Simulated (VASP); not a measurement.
Consider the following.

```
CELL_PARAMETERS angstrom
     -1.92541     1.92541     4.73259
      1.92541    -1.92541     4.73259
      1.92541     1.92541    -4.73259
ATOMIC_POSITIONS crystal
  Li 0.00000 0.00000 0.00000
  Cu 0.75000 0.25000 0.50000
  Cu 0.25000 0.75000 0.50000
  P  0.61266 0.61266 0.00000
  P  0.38734 0.38734 0.00000
```

The numbers are results of revPBE GGA, VASP's PBE PAW potentials (set 64) (plane waves; VASP 6.6.1), not measurements. Run with 520 eV cut-off, 10×10×10 Γ-centred mesh, first-order Methfessel-Paxton smearing of 0.10 eV, potentials Li_sv Cu P.

Question: Estimate the energy per atom (σ→0), pressure, largest force.

Answer: 
The energy per atom (σ→0) is -391.1 kJ/mol of atoms and the pressure comes out as 5.13 GPa. The largest force is 0.00550 Ry/bohr.

The absolute energy has meaning only against runs of the same code, potentials and settings.

The structure comes from a computed database's Cu2LiP2 entry (I4/mmm); how it stands against other phases isn't given here. The cell was not relaxed at this level. The run is one of a series of settings (GGA = RE against the base run), some of them coarse on purpose. The electron count is odd and the run is not spin-polarised, which forces a metal.
